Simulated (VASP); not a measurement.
# TmGa3 (P1) in VASP: single point with PBE

Aim: the single point of TmGa3 with PBE.

All numbers are computed with VASP 6.6.1; they aren't measurements. Logs are shortened: lines on timing, memory, paths and dates and some standing lists are left out, and cuts for length are marked.

## 1. The cell of the first run

The typed cell holds 4 atoms: a = 4.216 Å, b = 4.242 Å, c = 4.253 Å, α = 90.76°, β = 89.61°, γ = 88.67°.

## 2. Single point, PBE, collinear spin, ferromagnetic start

The input, INCAR:

```
  PREC = Accurate
  ENCUT = 520
  EDIFF = 1E-6
  ISMEAR = -1
  SIGMA = 0.1
  LREAL = False
  LASPH = True
  NELM = 150
  ALGO = Normal
  ISIF = 2
  LWAVE = False
  LCHARG = False
  ISPIN = 2
  MAGMOM = 2 0 0 0
  LORBIT = 11
  LMAXMIX = 6
  GGA = PE
  NBANDS = 43
```

The input, KPOINTS:

```
Automatic mesh
0
Gamma
  4 4 4
  0.5 0.5 0
```

The input, POSCAR:

```
TmGa3
1.0
    4.2153430000      0.0491240000      0.0146090000
    0.0491240000      4.2418420000     -0.0283320000
    0.0146090000     -0.0283320000      4.2533370000
Tm Ga
1 3
Direct
    0.9718830000      0.0440340000      0.0308920000
    0.0415880000      0.5201160000      0.5320390000
    0.4898740000      0.9956430000      0.4526380000
    0.4279060000      0.5120370000      0.9738590000
```

Potentials or basis: VASP PAW PBE potentials, release 64 (Tm, Ga_d).

Started as:

```
> cat potpaw_PBE.64/Tm/POTCAR potpaw_PBE.64/Ga_d/POTCAR > POTCAR
> mpirun -np 1 vasp_std > vasp.out
```

OUTCAR:

```text
PREC = Accurate
   ENCUT = 520
   EDIFF = 1E-6
   ISMEAR = -1
   LREAL = False
   LASPH = True
   NELM = 150
   ISIF = 2
   ISPIN = 2
   LORBIT = 11
   GGA = PE

 ion  position               nearest neighbor table
   1  0.972  0.044  0.031-   3 2.71   4 2.81   3 2.84   4 2.94   2 2.94   2 2.97   4 3.01   2 3.06
                             2 3.11   3 3.21   4 3.26   3 3.28
   2  0.042  0.520  0.532-   4 2.50   3 2.82   4 2.87   3 2.90   1 2.94   1 2.97   1 3.06   1 3.11

   3  0.490  0.996  0.453-   1 2.71   2 2.82   1 2.84   4 2.89   2 2.90   1 3.21   1 3.28
   4  0.428  0.512  0.974-   2 2.50   1 2.81   2 2.87   3 2.89   1 2.94   1 3.01   1 3.26

  LATTYP: Found a triclinic cell.
 ALAT       =     4.2156545397
 B/A-ratio  =     1.4021183808
 C/A-ratio  =     1.7504646143
 COS(alpha) =     0.0031546144
 COS(beta)  =     0.5885505948
 COS(gamma) =     0.6965504932

  Lattice vectors:

 A1 = (  -4.2153430000,  -0.0491240000,  -0.0146090000)
 A2 = (  -4.1662190000,   4.1927180000,  -0.0429410000)
 A3 = (  -4.2790760000,  -4.2626340000,  -4.2396140000)

Analysis of symmetry for initial positions (statically):
=====================================================================
 Subroutine PRICEL returns:
 Original cell was already a primitive cell.

 Routine SETGRP: Setting up the symmetry group for a
 triclinic supercell.

 Subroutine GETGRP returns: Found  1 space group operations
 (whereof  1 operations were pure point group operations)
 out of a pool of  2 trial point group operations.

The static configuration has the point symmetry C_1 .

Analysis of symmetry for dynamics (positions and initial velocities):
=====================================================================
 Subroutine PRICEL returns:
 Original cell was already a primitive cell.

 Routine SETGRP: Setting up the symmetry group for a
 triclinic supercell.

 Subroutine GETGRP returns: Found  1 space group operations
 (whereof  1 operations were pure point group operations)
 out of a pool of  2 trial point group operations.

The dynamic configuration has the point symmetry C_1 .

Analysis of structural, dynamic, and magnetic symmetry:
=====================================================================
 Subroutine PRICEL returns:
 Original cell was already a primitive cell.

 Routine SETGRP: Setting up the symmetry group for a
 triclinic supercell.

 Subroutine GETGRP returns: Found  1 space group operations
 (whereof  1 operations were pure point group operations)
 out of a pool of  2 trial point group operations.

The overall configuration has the point symmetry C_1 .

 Subroutine INISYM returns: Found  1 space group operations
 (whereof  1 operations are pure point group operations),
 and found     1 'primitive' translations

----------------------------------------------------------------------------------------

                                     Primitive cell

  volume of cell :      76.0386

  direct lattice vectors                    reciprocal lattice vectors
     4.215343000  0.049124000  0.014609000     0.237263593 -0.002753272 -0.000833273
     0.049124000  4.241842000 -0.028332000    -0.002753272  0.235789079  0.001580077
     0.014609000 -0.028332000  4.253337000    -0.000833273  0.001580077  0.235122902

  length of vectors
     4.215654540  4.242221048  4.253456449     0.237281030  0.235810447  0.235129688

  position of ions in fractional coordinates (direct lattice)
     0.971883000  0.044034000  0.030892000
     0.041588000  0.520116000  0.532039000
     0.489874000  0.995643000  0.452638000
     0.427906000  0.512037000  0.973859000

  ion indices of the primitive-cell ions
   primitive index   ion index
                 1           1
                 2           2
                 3           3
                 4           4

----------------------------------------------------------------------------------------

 KPOINTS: Automatic mesh

Automatic generation of k-mesh.
 Grid dimensions read from file:
 generate k-points for:    4    4    4

 Generating k-lattice:

  Cartesian coordinates                     Fractional coordinates (reciprocal lattice)
     0.059315898 -0.000688318 -0.000208318     0.250000000  0.000000000  0.000000000
    -0.000688318  0.058947270  0.000395019     0.000000000  0.250000000 -0.000000000
    -0.000208318  0.000395019  0.058780726     0.000000000  0.000000000  0.250000000

  Length of vectors
     0.059320258  0.058952612  0.058782422

  Shift w.r.t. Gamma in fractional coordinates (k-lattice)
     0.500000000  0.500000000  0.000000000

 Subroutine IBZKPT returns following result:
 ===========================================

 Found     32 irreducible k-points:

 Following reciprocal coordinates:
            Coordinates               Weight
  0.125000  0.125000  0.000000      2.000000
  0.375000  0.125000  0.000000      2.000000
 -0.375000  0.125000  0.000000      2.000000
 -0.125000  0.125000  0.000000      2.000000
  0.125000  0.375000  0.000000      2.000000
  0.375000  0.375000 -0.000000      2.000000
[... 16 lines left out ...]
 -0.375000 -0.125000  0.250000      2.000000
 -0.125000 -0.125000  0.250000      2.000000
 [... further k-points ...]
   k-points           NKPTS =     32   k-points in BZ     NKDIM =     32   number of bands    NBANDS=     43
   number of dos      NEDOS =    301   number of ions     NIONS =      4
   total plane-waves  NPLWV =  32768
   dimension x,y,z NGX =    32 NGY =   32 NGZ =   32
   dimension x,y,z NGXF=    64 NGYF=   64 NGZF=   64
   ions per type =               1   3
   NGX,Y,Z   is equivalent  to a cutoff of  12.62, 12.54, 12.51 a.u.
   NGXF,Y,Z  is equivalent  to a cutoff of  25.24, 25.08, 25.01 a.u.
 SYSTEM =  unknown system
   PREC   = accura    normal or accurate (medium, high low for compatibility)
   ISTART =      0    job   : 0-new  1-cont  2-samecut
   ICHARG =      2    charge: 1-file 2-atom 10-const
   ISPIN  =      2    spin polarized calculation?
   LNONCOLLINEAR =      F non collinear calculations
   LSORBIT =      F    spin-orbit coupling
   LASPH  =      T    aspherical Exc in radial PAW
   ENCUT  =  520.0 eV  38.22 Ry    6.18 a.u.   7.84  7.89  7.91*2*pi/ulx,y,z
   NELM   =    150;   NELMIN=  2; NELMDL= -5     # of ELM steps
   EDIFF  = 0.1E-05   stopping-criterion for ELM
   LREAL  =      F    real-space projection
   EDIFFG = 0.1E-04   stopping-criterion for IOM
   NSW    =      0    number of steps for IOM
   IBRION =     -1    ionic relax: 0-MD 1-quasi-New 2-CG
   NFREE  =      0    steps in history (QN), initial steepest desc. (CG)
   ISIF   =      2    stress and relaxation
   ISYM   =      2    0-nonsym 1-usesym 2-fastsym
   POTIM  = 0.5000    time-step for ionic-motion
   TEBEG  =    0.0;   TEEND  =   0.0 temperature during run
   PSTRESS=    0.0 pullay stress
   NELECT =      62.0000    total number of electrons
   NUPDOWN=      -1.0000    fix difference up-down
   EMIN   =  10.00;   EMAX   =-10.00  energy-range for DOS
   EFERMI =   0.00;   METHOD = LEGACY
   ISMEAR =    -1;   SIGMA  =   0.10  broadening in eV -4-tet -1-fermi 0-gaus
   EFERMI_NEDOS =   21; number of points for ismear=-14 and -15
   IALGO  =     38    algorithm
   IMIX   =      4    mixing-type and parameters
     AMIX     =   0.40;   BMIX     =  1.00
     AMIX_MAG =   1.60;   BMIX_MAG =  1.00
  volume/ion in A,a.u.               =      19.01       128.28
  Fermi-wavevector in a.u.,A,eV,Ry     =   1.529422  2.890189 31.825834  2.339133
  Thomas-Fermi vector in A             =   2.637045
   LORBIT       =     11    0 simple, 1 ext, 2 COOP (PROOUT), +10 PAW based schemes
   GGA     = PE    functional components
   LHFCALC =     F    Hartree Fock is set to
   AEXX    =    0.0000 exact exchange contribution
   IVDW    =     0    specifies the selected vdW correction
   LEPSILON=     F    determine dielectric tensor
   LRPA    =     F    only Hartree local field effects (RPA)
 spin polarized calculation
  energy-cutoff  :      520.00
  volume of cell :       76.04
 maximum number of plane-waves:      2064
   NGX = 15   NGY = 15   NGZ = 15

 number of electron      62.0000018 magnetization       1.2752974

 Free energy of the ion-electron system (eV)
  ---------------------------------------------------
  ext. energy  EPLUGINS =         0.00000000
  ---------------------------------------------------
  free energy    TOTEN  =       -14.19779743 eV

  energy without entropy =      -13.94851883  energy(sigma->0) =      -14.07315813

 E-fermi :   5.0611     XC(G=0): -11.4078

 val. band max:        5.0595905584   @ k =   0.1250   0.1250   0.0000
 cond. band min:       5.0626963678   @ k =   0.3750  -0.1250   0.2500
 fundamental gap:      0.0031058095
 Fermi energy:         5.0611000448

 spin component 1

 k-point     1 :       0.1250    0.1250    0.0000
  band No.  band energies     occupation
      1     -45.0919      1.00000
      2     -18.3547      1.00000
      3     -18.3212      1.00000
      4     -18.3071      1.00000
      5      -9.9272      1.00000
      6      -9.8747      1.00000
[... 1093 lines left out ...]
     42      12.8814      0.00000
     43      13.7491      0.00000

 [... further k-points ...]

 spin component 2

 k-point     1 :       0.1250    0.1250    0.0000
  band No.  band energies     occupation
      1     -44.5239      1.00000
      2     -17.9703      1.00000
      3     -17.9322      1.00000
      4     -17.9207      1.00000
      5      -9.9282      1.00000
      6      -9.8764      1.00000
[... 1093 lines left out ...]
     42      12.9252      0.00000
     43      13.8106      0.00000

 [... further k-points ...]
[... 5 lines left out ...]
  --------------------------------------------------------------------------------------
  -------------------------------------------------------------------------------------
  Total        2.7488932      0.4134387      2.9336547      0.2790382     -0.0246804      0.2589959
  in kB       57.9208051      8.7113977     61.8138405      5.8795008     -0.5200313      5.4571966
  external PRESSURE =      42.8153478 kB  Pullay stress =       0.0000000 kB

 VOLUME and BASIS-vectors are now :
 -----------------------------------------------------------------------------
  energy-cutoff  :      520.00
  volume of cell :       76.04
      direct lattice vectors                 reciprocal lattice vectors
     4.215343000  0.049124000  0.014609000     0.237263593 -0.002753272 -0.000833273
     0.049124000  4.241842000 -0.028332000    -0.002753272  0.235789079  0.001580077
     0.014609000 -0.028332000  4.253337000    -0.000833273  0.001580077  0.235122902

 POSITION                                       TOTAL-FORCE (eV/Angst)
 -----------------------------------------------------------------------------------
      4.09943      0.23365      0.14434        -0.231367     -0.668273     -1.205744
      0.20863      2.19322      2.24881        -0.904628      0.293113     -0.512849
      2.12051      4.23460      1.90417        -0.125944      0.028084      1.151833
      1.84315      2.16541      4.13389         1.261940      0.347076      0.566761
 -----------------------------------------------------------------------------------
    total drift:                               -0.000790      0.001306      0.000560

  FREE ENERGIE OF THE ION-ELECTRON SYSTEM (eV)
  ---------------------------------------------------
  free  energy   TOTEN  =       -14.1977974310 eV

  energy  without entropy=      -13.9485188308  energy(sigma->0) =      -14.07315813

 total charge

# of ion       s       p       d       f       tot
--------------------------------------------------
    1        2.128   6.004   0.612  12.426  21.171
    2        0.961   0.722   9.955   0.000  11.637
    3        0.985   0.682   9.951   0.000  11.618
    4        0.970   0.725   9.956   0.000  11.651
--------------------------------------------------
tot          5.043   8.133  30.475  12.426  56.077

 magnetization (x)

# of ion       s       p       d       f       tot
--------------------------------------------------
    1        0.002  -0.017   0.010   1.307   1.302
    2       -0.003  -0.004  -0.001   0.000  -0.007
    3       -0.002  -0.006  -0.001   0.000  -0.009
    4       -0.002  -0.005  -0.000   0.000  -0.007
--------------------------------------------------
tot         -0.004  -0.033   0.008   1.307   1.279
```

Wall time 7.6 min (1 thread of AMD EPYC 9R45 (Zen 5), shared host); peak memory 0.29 GiB.

Results:

```yaml
Free_energy: -14.1978 eV
Pressure: 4.3 GPa
Largest_force: 1.426 eV/Å
Net_moment: 1.28 μB per cell
Site_moments: Tm +1.30; Ga -0.01 μB
Valence_electrons_inside_the_program's_atomic_spheres: Tm 21.17; Ga 11.64, 11.62, 11.65
```

Forces in eV/Å, atoms in the order of the input:
```
Tm  -0.231 -0.668 -1.206
Ga  -0.905  0.293 -0.513
Ga  -0.126  0.028  1.152
Ga   1.262  0.347  0.567
```

Caveat: the k points lie up to 0.37 Å⁻¹ apart; the magnetic or orbital state may not be the lowest; spin-orbit coupling is left out, which moves the levels of the heavy elements; semilocal functionals describe open f shells poorly, which spoils levels, moments and volumes; forces of over 1 eV/Å act on the atoms, so gaps and moduli don't describe the material at rest.
